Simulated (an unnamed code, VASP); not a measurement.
# Cross-check of Te2Pd between VASP and the unnamed code

Aim: how closely do two programs agree when they are given the same cell, functional and k mesh? The cell is taken from a series of runs on this material, whose earlier steps may have relaxed, scaled, displaced or heated it; both programs get it as it stands.

Calculated with the unnamed code; plane waves, with VASP 6.6.1 beside it; PBEsol.

### Step 1. The structure

The cell holds 3 atoms: 1 Pd and 2 Te. Cell: a = 4.004 Å, b = 3.974 Å, c = 30.424 Å, α = 90.0°, β = 90.0°, γ = 120.2°. Vacuum lies along c.

### Step 2. VASP: zone-centre phonons, PBEsol

Second derivatives magnify differences that forces hide, and they need a tight electronic threshold.

Lines of VASP's logs that name or quote its potential files are left out.

The input, INCAR:

```
SYSTEM = Te2Pd
PREC = Accurate
ENCUT = 500
EDIFF = 1E-08
NELM = 120
ISMEAR = 0
SIGMA = 0.01
LREAL = .FALSE.
ALGO = Normal
GGA = PS
NBANDS = 17
LASPH = .TRUE.
LORBIT = 11
LWAVE = .FALSE.
LCHARG = .FALSE.
ISIF = 2
IBRION = 8
GGA_COMPAT = .FALSE.
EFERMI = MIDGAP
NELMDL = -8
KPAR = 2
```

The input, POSCAR:

```
Te2Pd
1.0
    4.0040077683      0.0000000000      0.0000000000
   -2.0020038841      3.4332400439      0.0000000000
    0.0000000000      0.0000000000     30.4240000000
Pd Te
1 2
Direct
    0.0000000000      0.0000000000      0.3286878780
    0.3344456707      0.6688913414      0.3732040633
    0.6655543293      0.3311086586      0.2841716927
```

The input, KPOINTS:

```
Automatic mesh
0
Gamma
12 12 1
0 0 0
```

PAW data sets: Pd and Te (PBE family, release 64).

Run with:

```console
> mpirun -np 2 vasp_std
```

Numbers of over 12 decimals in the logs are rounded to 6 here.

The log of the run:

```text
[banner, memory and clock lines left out]
running    2 mpi-ranks, on    1 nodes
 distrk:  each k-point on    1 cores,    2 groups
 distr:  one band on    1 cores,    1 groups

 POSCAR found type information on POSCAR PdTe
 POSCAR found :  2 types and       3 ions
|                                                                             |
|               ----> ADVICE to this user running VASP <----                  |
|                                                                             |
|     You enforced a specific xc type in the INCAR file but a different       |
|     [... a line on the potential file left out ...]
|     I HOPE YOU KNOW WHAT YOU ARE DOING!                                     |
|                                                                             |

 LDA part: xc-table for (Slater+PW92), standard interpolation
 POSCAR, INCAR and KPOINTS ok, starting setup
 FFT: planning ... GRIDC
 FFT: planning ... GRID_SOFT
 FFT: planning ... GRID
 WAVECAR not read
 entering main loop
       N       E                     dE             d eps       ncg     rms          rms(c)
DAV:   1     0.157169843740E+03    0.15717E+03   -0.62788E+03  1462   0.852E+02
DAV:   2     0.122242811864E+01   -0.15595E+03   -0.14806E+03  2247   0.152E+02
DAV:   3    -0.138197472913E+02   -0.15042E+02   -0.14945E+02  1726   0.587E+01
DAV:   4    -0.141364119646E+02   -0.31666E+00   -0.31640E+00  2321   0.995E+00
DAV:   5    -0.141399490311E+02   -0.35371E-02   -0.35370E-02  2295   0.102E+00
DAV:   6    -0.141400224727E+02   -0.73442E-04   -0.73441E-04  2370   0.100E-01
DAV:   7    -0.141400247501E+02   -0.22774E-05   -0.22774E-05  2317   0.163E-02
DAV:   8    -0.141400248226E+02   -0.72499E-07   -0.72473E-07  2362   0.213E-03    0.109E+01
DAV:   9    -0.138883227408E+02    0.25170E+00   -0.32357E+00  1479   0.180E+01    0.704E+00
DAV:  10    -0.137547150693E+02    0.13361E+00   -0.16403E+00  1741   0.142E+01    0.334E+00
DAV:  11    -0.136522994256E+02    0.10242E+00   -0.24834E-01  1932   0.542E+00    0.735E-01
DAV:  12    -0.136485699878E+02    0.37294E-02   -0.36234E-02  1942   0.150E+00    0.270E-01
DAV:  13    -0.136485906271E+02   -0.20639E-04   -0.20056E-03  1941   0.317E-01    0.183E-01
DAV:  14    -0.136486062100E+02   -0.15583E-04   -0.30177E-04  1910   0.130E-01    0.961E-02
[...]
DAV:  25    -0.136488717891E+02   -0.71366E-06   -0.33592E-09  1657   0.245E-04    0.118E-03
DAV:  26    -0.136488724691E+02   -0.68004E-06   -0.10020E-08  1523   0.797E-04    0.283E-04
DAV:  27    -0.136488728655E+02   -0.39643E-06   -0.19281E-09  1530   0.303E-04    0.177E-04
DAV:  28    -0.136488730894E+02   -0.22383E-06   -0.28314E-09  1511   0.345E-04    0.236E-04
DAV:  29    -0.136488732195E+02   -0.13014E-06   -0.35829E-10  1341   0.896E-05    0.118E-04
DAV:  30    -0.136488732460E+02   -0.26543E-07    0.46163E-10  1467   0.635E-05    0.493E-05
DAV:  31    -0.136488732620E+02   -0.15990E-07    0.49814E-10  1256   0.689E-05    0.195E-05
DAV:  32    -0.136488732660E+02   -0.39654E-08    0.58100E-10  1425   0.173E-05
   1 F= -.13648873E+02 E0= -.13648873E+02  d E =-.169561E-77
 Linear response reoptimize wavefunctions to high precision
DAV:   1    -0.136488732661E+02   -0.10687E-09    0.60248E-10  1447   0.589E-06
DAV:   2    -0.136488732661E+02   -0.35470E-10    0.60675E-10  1371   0.199E-06
 Linear response DOF=           6
 Linear response progress:
  Degree of freedom:   1/  6
       N       E                     dE             d eps       ncg     rms          rms(c)
RMM:   1    -0.256736024558E+00   -0.25674E+00   -0.25270E-01  2644   0.341E+00
RMM:   2    -0.253673753693E+00    0.30623E-02   -0.64879E-03  2246   0.508E-01    0.182E-01
RMM:   3    -0.253758535684E+00   -0.84782E-04   -0.26781E-04  2193   0.112E-01    0.110E-01
RMM:   4    -0.254335428967E+00   -0.57689E-03   -0.54132E-04  2286   0.132E-01    0.200E-02
RMM:   5    -0.254242652347E+00    0.92777E-04   -0.20960E-05  2297   0.306E-02    0.102E-02
RMM:   6    -0.254194207186E+00    0.48445E-04   -0.97601E-06  2374   0.172E-02    0.177E-03
RMM:   7    -0.254194209615E+00   -0.24286E-08   -0.89154E-07  2502   0.571E-03    0.146E-03
RMM:   8    -0.254187802059E+00    0.64076E-05   -0.50181E-08  2534   0.128E-03    0.949E-04
RMM:   9    -0.254176585847E+00    0.11216E-04   -0.72952E-08  2511   0.157E-03    0.219E-04
RMM:  10    -0.254177662660E+00   -0.10768E-05   -0.80826E-09  2569   0.417E-04    0.667E-05
RMM:  11    -0.254178335249E+00   -0.67259E-06   -0.11912E-08  2625   0.135E-04    0.114E-05
RMM:  12    -0.254178373340E+00   -0.38091E-07   -0.17514E-08  2636   0.359E-05    0.411E-06
RMM:  13    -0.254178398517E+00   -0.25177E-07    0.44526E-10  2666   0.124E-05    0.410E-06
RMM:  14    -0.254178367143E+00    0.31375E-07   -0.31993E-09  2605   0.844E-06    0.778E-07
RMM:  15    -0.254178359891E+00    0.72513E-08    0.70310E-10  2484   0.524E-06    0.339E-07
 first order change of Fermi-energy   0.93103E-03
 force on displaced ion       1 direction 1 : -10.797   0.000   0.000
 Linear response progress:
  Degree of freedom:   2/  6
       N       E                     dE             d eps       ncg     rms          rms(c)
RMM:   1    -0.256816903425E+00   -0.25682E+00   -0.25424E-01  2660   0.342E+00
RMM:   2    -0.253647142129E+00    0.31698E-02   -0.66360E-03  2248   0.513E-01    0.183E-01
[...]
first order change of Fermi-energy   0.38263E-02
 force on displaced ion       1 direction 2 :  -0.000 -10.902  -0.106
 Linear response progress:
  Degree of freedom:   3/  6
       N       E                     dE             d eps       ncg     rms          rms(c)
RMM:   1    -0.278559224389E+00   -0.27856E+00   -0.25582E-01  2738   0.342E+00
RMM:   2    -0.275154644774E+00    0.34046E-02   -0.68677E-03  2278   0.543E-01    0.187E-01
RMM:   3    -0.275170379183E+00   -0.15734E-04   -0.34301E-04  2300   0.135E-01    0.109E-01
RMM:   4    -0.275669003374E+00   -0.49862E-03   -0.70645E-04  2486   0.152E-01    0.268E-02
RMM:   5    -0.275632276402E+00    0.36727E-04   -0.34067E-05  2520   0.316E-02    0.156E-02
RMM:   6    -0.275577219023E+00    0.55057E-04   -0.14222E-05  2464   0.209E-02    0.538E-03
RMM:   7    -0.275559831403E+00    0.17388E-04   -0.11453E-06  2510   0.656E-03    0.159E-03
RMM:   8    -0.275541464669E+00    0.18367E-04   -0.23023E-07  2588   0.247E-03    0.419E-04
RMM:   9    -0.275542061977E+00   -0.59731E-06   -0.37499E-09  2638   0.546E-04    0.328E-04
RMM:  10    -0.275542543714E+00   -0.48174E-06    0.59290E-09  2642   0.169E-04    0.213E-04
RMM:  11    -0.275543252911E+00   -0.70920E-06    0.12192E-08  2625   0.207E-04    0.415E-05
RMM:  12    -0.275543341640E+00   -0.88729E-07    0.42792E-08  2716   0.108E-04    0.208E-05
RMM:  13    -0.275543361640E+00   -0.20000E-07   -0.31278E-08  2680   0.588E-05    0.222E-05
RMM:  14    -0.275543307014E+00    0.54626E-07    0.27461E-09  2651   0.694E-05    0.138E-05
RMM:  15    -0.275543273568E+00    0.33446E-07    0.13450E-08  2724   0.297E-05    0.727E-06
RMM:  16    -0.275543274341E+00   -0.77366E-09   -0.47819E-10  2660   0.197E-05    0.418E-06
 first order change of Fermi-energy  -0.51960E-03
 force on displaced ion       1 direction 3 :  -0.000  -0.107 -11.403
 Linear response progress:
  Degree of freedom:   4/  6
       N       E                     dE             d eps       ncg     rms          rms(c)
RMM:   1    -0.425264551834E-01   -0.42526E-01    0.35726E-02  6082   0.105E+00
RMM:   2    -0.420668497877E-01    0.45961E-03   -0.20399E-03  4155   0.238E-01    0.725E-02
RMM:   3    -0.420323728859E-01    0.34477E-04   -0.99305E-05  4144   0.590E-02    0.470E-02
RMM:   4    -0.419916356934E-01    0.40737E-04   -0.16374E-05  4338   0.243E-02    0.131E-02
RMM:   5    -0.419831767040E-01    0.84590E-05   -0.11895E-06  4458   0.710E-03    0.360E-03
RMM:   6    -0.419788324102E-01    0.43443E-05   -0.25518E-07  4516   0.255E-03    0.967E-04
RMM:   7    -0.419785183544E-01    0.31406E-06    0.84966E-08  4561   0.917E-04    0.607E-04
RMM:   8    -0.419783210909E-01    0.19726E-06   -0.25725E-08  4512   0.359E-04    0.224E-04
RMM:   9    -0.419782335868E-01    0.87504E-07    0.65705E-10  4543   0.168E-04    0.295E-05
RMM:  10    -0.419782143502E-01    0.19237E-07   -0.30608E-08  4657   0.534E-05    0.156E-05
RMM:  11    -0.419782077957E-01    0.65545E-08   -0.28664E-09  4511   0.328E-05    0.822E-06
 first order change of Fermi-energy  -0.53009E-03
 force on displaced ion       2 direction 1 :  -6.134  -0.000  -0.000
 Linear response progress:
  Degree of freedom:   5/  6
       N       E                     dE             d eps       ncg     rms          rms(c)
RMM:   1    -0.424115664629E-01   -0.42412E-01    0.34463E-02  3549   0.105E+00
RMM:   2    -0.418908074073E-01    0.52076E-03   -0.20888E-03  2402   0.242E-01    0.720E-02
RMM:   3    -0.418560513280E-01    0.34756E-04   -0.10199E-04  2395   0.598E-02    0.469E-02
RMM:   4    -0.418152546391E-01    0.40797E-04   -0.15790E-05  2528   0.240E-02    0.138E-02
RMM:   5    -0.418062631849E-01    0.89915E-05   -0.18822E-06  2580   0.784E-03    0.369E-03
RMM:   6    -0.418036968139E-01    0.25664E-05   -0.40810E-08  2629   0.377E-03    0.226E-03
RMM:   7    -0.418017263438E-01    0.19705E-05   -0.23861E-07  2616   0.174E-03    0.653E-04
RMM:   8    -0.418014232576E-01    0.30309E-06    0.13988E-08  2670   0.409E-04    0.328E-04
RMM:   9    -0.418012943528E-01    0.12890E-06   -0.18603E-08  2642   0.223E-04    0.102E-04
RMM:  10    -0.418012426987E-01    0.51654E-07    0.41946E-08  2668   0.888E-05    0.214E-05
RMM:  11    -0.418012296528E-01    0.13046E-07   -0.86274E-09  2648   0.414E-05    0.863E-06
RMM:  12    -0.418012381773E-01   -0.85246E-08   -0.17198E-08  2690   0.159E-05    0.420E-06
 first order change of Fermi-energy   0.55098E+00
 force on displaced ion       2 direction 2 :  -0.000  -6.216  -0.035
 Linear response progress:
  Degree of freedom:   6/  6
       N       E                     dE             d eps       ncg     rms          rms(c)
RMM:   1    -0.750750696876E-01   -0.75075E-01    0.35143E-02  3369   0.102E+00
RMM:   2    -0.743793514929E-01    0.69572E-03   -0.16744E-03  2417   0.227E-01    0.134E-01
RMM:   3    -0.742671078493E-01    0.11224E-03   -0.11480E-04  2535   0.602E-02    0.895E-02
RMM:   4    -0.741858847363E-01    0.81223E-04   -0.62768E-05  2631   0.392E-02    0.232E-02
RMM:   5    -0.741699791615E-01    0.15906E-04   -0.21788E-05  2604   0.260E-02    0.115E-02
RMM:   6    -0.741802671389E-01   -0.10288E-04   -0.47324E-06  2592   0.137E-02    0.735E-03
RMM:   7    -0.741845267755E-01   -0.42596E-05   -0.81598E-07  2635   0.463E-03    0.149E-03
RMM:   8    -0.741855450457E-01   -0.10183E-05   -0.97171E-08  2637   0.182E-03    0.104E-03
RMM:   9    -0.741858533275E-01   -0.30828E-06   -0.88063E-08  2636   0.134E-03    0.641E-04
RMM:  10    -0.741874867868E-01   -0.16335E-05   -0.26015E-08  2619   0.406E-04    0.348E-04
RMM:  11    -0.741898224474E-01   -0.23357E-05   -0.41888E-08  2581   0.358E-04    0.134E-04
RMM:  12    -0.741917944166E-01   -0.19720E-05    0.11723E-08  2687   0.345E-04    0.169E-04
RMM:  13    -0.741924080811E-01   -0.61366E-06   -0.22859E-07  2731   0.246E-04    0.551E-05
RMM:  14    -0.741926930890E-01   -0.28501E-06   -0.24549E-07  2735   0.661E-05    0.322E-05
RMM:  15    -0.741927559337E-01   -0.62845E-07   -0.61305E-08  2796   0.899E-05    0.120E-05
RMM:  16    -0.741927446257E-01    0.11308E-07   -0.10061E-07  2795   0.456E-05    0.266E-05
RMM:  17    -0.741927682300E-01   -0.23604E-07   -0.38315E-08  2825   0.342E-05    0.342E-06
RMM:  18    -0.741927813110E-01   -0.13081E-07   -0.44210E-08  2659   0.148E-05    0.956E-06
RMM:  19    -0.741927858062E-01   -0.44952E-08   -0.20876E-08  2478   0.111E-05    0.257E-06
 first order change of Fermi-energy  -0.19163E+00
 force on displaced ion       2 direction 3 :  -0.000  -0.037  -7.543
 Linear response finished
```

Parts of OUTCAR (step 2):

```text
ion  position               nearest neighbor table
   1  0.000  0.000  0.329-   3 2.67   2 2.67   3 2.67   2 2.67   3 2.67   2 2.67
   2  0.334  0.669  0.373-   1 2.67   1 2.67   1 2.67   3 3.54   3 3.56   3 3.56
   3  0.666  0.331  0.284-   1 2.67   1 2.67   1 2.67   2 3.54   2 3.56   2 3.56

  LATTYP: Found a base centered orthorhombic cell.
 ALAT       =     4.0040077683
 B/A-ratio  =     1.7149017897
 C/A-ratio  =     7.5983868565

 Subroutine GETGRP returns: Found  4 space group operations
 (whereof  2 operations were pure point group operations)

The static configuration has the point symmetry C_1h.
 The point group associated with its full space group is C_2h.

 Found     43 irreducible k-points:

   k-points           NKPTS =     43   k-points in BZ     NKDIM =     43   number of bands    NBANDS=     17

   dimension x,y,z NGX =    30 NGY =   30 NGZ =  224
   dimension x,y,z NGXF=    60 NGYF=   60 NGZF=  448

   ENCUT  =  500.0 eV  36.75 Ry    6.06 a.u.   7.30  7.25 55.47*2*pi/ulx,y,z

   NELECT =      22.0000    total number of electrons

 k-points in reciprocal lattice and weights: Automatic mesh
   0.00000000  0.00000000  0.00000000       0.007
   0.08333333 -0.00000000  0.00000000       0.028
   0.16666667  0.00000000  0.00000000       0.028
   0.25000000 -0.00000000  0.00000000       0.028
   0.33333333 -0.00000000  0.00000000       0.028
   0.41666667 -0.00000000  0.00000000       0.028
   0.50000000 -0.00000000  0.00000000       0.014
   0.00000000  0.08333333  0.00000000       0.014
   0.08333333  0.08333333  0.00000000       0.028
[...]
0.16666667  0.41666667  0.00000000       0.014
   0.00000000  0.50000000  0.00000000       0.007

 average (electrostatic) potential at core
       1 -83.8750       2 -96.9014       3 -96.9014

  Total       -0.4625480     -0.1517869     -0.0084979     -0.0000000     -0.0003899     -0.0000000
  in kB       -1.7719523     -0.5814730     -0.0325542     -0.0000000     -0.0014935     -0.0000000
  external PRESSURE =      -0.7953265 kB  Pullay stress =       0.0000000 kB

  energy-cutoff  :      500.00
  volume of cell :      418.23
      direct lattice vectors                 reciprocal lattice vectors
     4.004007768  0.000000000  0.000000000     0.249749765  0.145635025  0.000000000
    -2.002003884  3.433240044  0.000000000     0.000000000  0.291270050  0.000000000
     0.000000000  0.000000000 30.424000000     0.000000000  0.000000000  0.032868788

 POSITION                                       TOTAL-FORCE (eV/Angst)
 -----------------------------------------------------------------------------------
      0.00000      0.00000     10.00000         0.000000      0.000000      0.000000
      0.00000      2.29646     11.35436        -0.000000     -0.000106     -0.000371
      2.00200      1.13678      8.64564         0.000000      0.000106      0.000371
 -----------------------------------------------------------------------------------
    total drift:                               -0.000000      0.000001     -0.000081

 Eigenvectors and eigenvalues of the dynamical matrix
 ----------------------------------------------------

   1 f  =    6.098532 THz    38.318208 2PiTHz  203.425136 cm-1    25.221491 meV
             X         Y         Z           dx          dy          dz
      0.000000  0.000000 10.000000    -0.000000   -0.169596   -0.822612
      0.000000  2.296465 11.354360     0.000000    0.077504    0.375855
      2.002004  1.136776  8.645640     0.000000    0.077504    0.375855

   2 f  =    5.952301 THz    37.399410 2PiTHz  198.547391 cm-1    24.616728 meV
             X         Y         Z           dx          dy          dz
      0.000000  0.000000 10.000000    -0.000000   -0.822490    0.169663
      0.000000  2.296465 11.354360     0.000000    0.375988   -0.077431
      2.002004  1.136776  8.645640     0.000000    0.375988   -0.077431

   3 f  =    5.927139 THz    37.241312 2PiTHz  197.708074 cm-1    24.512666 meV
             X         Y         Z           dx          dy          dz
      0.000000  0.000000 10.000000    -0.840130    0.000000   -0.000000
      0.000000  2.296465 11.354360     0.383525   -0.000000    0.000000
      2.002004  1.136776  8.645640     0.383525   -0.000000    0.000000

   4 f  =    4.238127 THz    26.628934 2PiTHz  141.368684 cm-1    17.527475 meV
             X         Y         Z           dx          dy          dz
      0.000000  0.000000 10.000000     0.000000    0.000000   -0.000000
      0.000000  2.296465 11.354360    -0.000000   -0.005217   -0.707088
      2.002004  1.136776  8.645640     0.000000    0.005217    0.707088

   5 f  =    3.653426 THz    22.955156 2PiTHz  121.865190 cm-1    15.109351 meV
             X         Y         Z           dx          dy          dz
      0.000000  0.000000 10.000000    -0.000000    0.000000   -0.000000
      0.000000  2.296465 11.354360     0.000000    0.707088   -0.005217
      2.002004  1.136776  8.645640    -0.000000   -0.707088    0.005217

   6 f  =    3.628027 THz    22.795564 2PiTHz  121.017943 cm-1    15.004306 meV
             X         Y         Z           dx          dy          dz
      0.000000  0.000000 10.000000    -0.000000    0.000000   -0.000000
      0.000000  2.296465 11.354360    -0.707107    0.000000   -0.000000
      2.002004  1.136776  8.645640     0.707107   -0.000000    0.000000

   7 f/i=    0.000680 THz     0.004270 2PiTHz    0.022669 cm-1     0.002811 meV
             X         Y         Z           dx          dy          dz
      0.000000  0.000000 10.000000     0.542386    0.000000   -0.000000
      0.000000  2.296465 11.354360     0.594061    0.000000   -0.000000
      2.002004  1.136776  8.645640     0.594061    0.000000   -0.000000

   8 f/i=    0.001587 THz     0.009974 2PiTHz    0.052950 cm-1     0.006565 meV
             X         Y         Z           dx          dy          dz
      0.000000  0.000000 10.000000    -0.000000    0.129657   -0.526982
      0.000000  2.296465 11.354360    -0.000000    0.141948   -0.576706
      2.002004  1.136776  8.645640    -0.000000    0.141948   -0.576706

   9 f/i=    0.003081 THz     0.019360 2PiTHz    0.102778 cm-1     0.012743 meV
             X         Y         Z           dx          dy          dz
      0.000000  0.000000 10.000000    -0.000000    0.527197    0.129669
      0.000000  2.296465 11.354360    -0.000000    0.576608    0.141942
      2.002004  1.136776  8.645640    -0.000000    0.576608    0.141942

 ELASTIC MODULI CONTR FROM IONIC RELAXATION (kBar)
 Direction    XX          YY          ZZ          XY          YZ          ZX
 --------------------------------------------------------------------------------
 XX        -119.1791    -60.5258   -109.1917     -0.0000     53.8931      0.0000
 YY         -60.5258   -122.7879   -109.3954     -0.0000    -57.3782     -0.0000
 ZZ        -109.1917   -109.3954   -131.6515     -0.0000     -0.2864     -0.0000
 XY          -0.0000     -0.0000     -0.0000    -37.5822     -0.0000     56.9017
 YZ          53.8931    -57.3782     -0.2864     -0.0000   -102.3964     -0.0000
 ZX           0.0000     -0.0000     -0.0000     56.9017     -0.0000    -86.1525
 --------------------------------------------------------------------------------
```

(Continued in part 2 of 2.)

[Lines on the potential files, build, host, timing and source positions are cut from VASP's logs without a mark.]

[Logs are printed without paths, hosts, clocks, repeated set-up lines and the standing remarks that a program may print on its own settings, such as how far it seeks lower states.]

[Hosts, paths, dates, database ids (printed as entryN), source tags and the programs' standing remarks are cut or masked in the printed files.]

[VASP runs that did not converge can be left out without a line of their own.]
